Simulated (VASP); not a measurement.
Here is the system:

```xyz
2
Lattice="1.6383 -2.8377 0.0000 1.6383 2.8377 0.0000 0.0000 0.0000 5.0827" Properties=species:S:1:pos:R:3 pbc="T T T"
Sc     1.6383     0.9459     1.2707
Sc     1.6383    -0.9459     3.8120
```

Calculation: PBEsol GGA, VASP's PBE PAW potentials (set 64) (plane waves; VASP 6.6.1). Settings: 480 eV cut-off, 18×18×8 Γ-centred mesh, first-order Methfessel-Paxton smearing of 0.10 eV, potentials Sc_sv.

Each row applies one change to this cell, which was relaxed at other settings and keeps the small stress of the first row; at a fixed cut-off the stress holds a Pulay part, so it need not integrate to ΔE exactly. Stress is in GPa, positive when the cell is compressed.

| change | ΔE (meV/atom) | σxx | σyy | σzz | largest shear component, with its sign (GPa) | largest force (eV/Å) |
|---|---|---|---|---|---|---|
| none | 0.0 | 0.00 | 0.00 | -0.14 | 0.00 | 0.000 |
| isotropic strain of +0.5 % | 0.9 | -0.86 | -0.86 | -0.94 | 0.00 | 0.000 |
| isotropic strain of -0.5 % | 1.0 | 0.91 | 0.91 | 0.71 | 0.00 | 0.000 |
| isotropic strain of +1.0 % | 3.6 | -1.67 | -1.67 | -1.69 | 0.00 | 0.000 |
| isotropic strain of -1.0 % | 4.1 | 1.87 | 1.87 | 1.60 | 0.00 | 0.000 |
| isotropic strain of +1.5 % | 8.1 | -2.43 | -2.43 | -2.40 | 0.00 | 0.000 |
| isotropic strain of -1.5 % | 9.1 | 2.88 | 2.88 | 2.54 | 0.00 | 0.000 |
| isotropic strain of +2.0 % | 14.3 | -3.15 | -3.15 | -3.07 | 0.00 | 0.000 |
| isotropic strain of -2.0 % | … | … | … | … | … | … |
| isotropic strain of +2.5 % | 22.1 | -3.83 | -3.83 | -3.71 | 0.00 | 0.000 |
| isotropic strain of -2.5 % | 25.7 | 5.07 | 5.07 | 4.59 | 0.00 | 0.000 |
| isotropic strain of +3.0 % | 31.6 | -4.47 | -4.47 | -4.32 | 0.00 | 0.000 |
| isotropic strain of -3.0 % | … | … | … | … | … | … |

Question: Fill in the missing entries.

Answer: 
- isotropic strain of -3.0 %, ΔE (meV/atom): 37.4
- isotropic strain of -3.0 %, σxx: 6.25
- isotropic strain of -3.0 %, σyy: 6.25
- isotropic strain of -3.0 %, σzz: 5.70
- isotropic strain of -3.0 %, largest shear component, with its sign (GPa): 0.00
- isotropic strain of -3.0 %, largest force (eV/Å): 0.000
- isotropic strain of -2.0 %, ΔE (meV/atom): 16.3
- isotropic strain of -2.0 %, σxx: 3.94
- isotropic strain of -2.0 %, σyy: 3.94
- isotropic strain of -2.0 %, σzz: 3.54
- isotropic strain of -2.0 %, largest shear component, with its sign (GPa): 0.00
- isotropic strain of -2.0 %, largest force (eV/Å): 0.000

Failed runs are left out, and for metals the shear rows, which the mesh's noise covers.

The compound is Sc in the hcp structure.
